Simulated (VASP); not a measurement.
```
NbC
1.0
    0.00000     2.24240     2.24240
    2.24240     0.00000     2.24240
    2.24240     2.24240     0.00000
Nb C
1 1
Direct
  0.00000   0.00000   0.00000
  0.50000   0.50000   0.50000
```

Method: AM05 GGA, VASP's PBE PAW potentials (set 64) (plane waves; VASP 6.6.1). Run with 520 eV cut-off, 14×14×14 Γ-centred mesh, first-order Methfessel-Paxton smearing of 0.10 eV, potentials Nb_sv C.

### Question
Give the stress tensor in GPa (positive for a compressed cell).

### Answer

```
-9.02   0.00   0.00
 0.00  -9.02   0.00
 0.00   0.00  -9.02
```
The pressure is its mean diagonal, -9.02 GPa.

The compound is NbC in the rock salt structure. This cell is one point of a volume scan, at 1.03 of the reference volume. The electron count is odd and the run is not spin-polarised, which forces a metal.
